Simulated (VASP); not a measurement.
```xyz
2
Lattice="0.0000 2.0700 2.0700 2.0700 0.0000 2.0700 2.0700 2.0700 0.0000" Properties=species:S:1:pos:R:3 pbc="T T T"
V      0.0000     0.0000     0.0000
N      2.0700     2.0700     2.0700
```

Computed with PBE GGA, VASP's PBE PAW potentials (set 64) (plane waves; VASP). Numerical set-up: 520 eV cut-off, 2×2×2 Γ-centred mesh, first-order Methfessel-Paxton smearing of 0.10 eV, potentials V_sv N.

Question: Give the stress tensor in GPa (positive for a compressed cell).

Answer: 
```
-4.00   0.00   0.00
 0.00  -4.00   0.00
 0.00   0.00  -4.00
```
The pressure is its mean diagonal, -4.00 GPa.

The compound is VN in the rock salt structure, which distorts at low temperature. The cell was not relaxed at this level. The k-mesh is coarse (spacing up to 1.31 per Å, 2π included), so the numbers may not be converged in it. The run is one of a series of settings (KPOINTS 2×2×2 Γ-centred mesh against the base run), some of them coarse on purpose. The run is not spin-polarised, so no magnetic state was tried. VASP warned that the highest band is occupied, so more bands are needed.
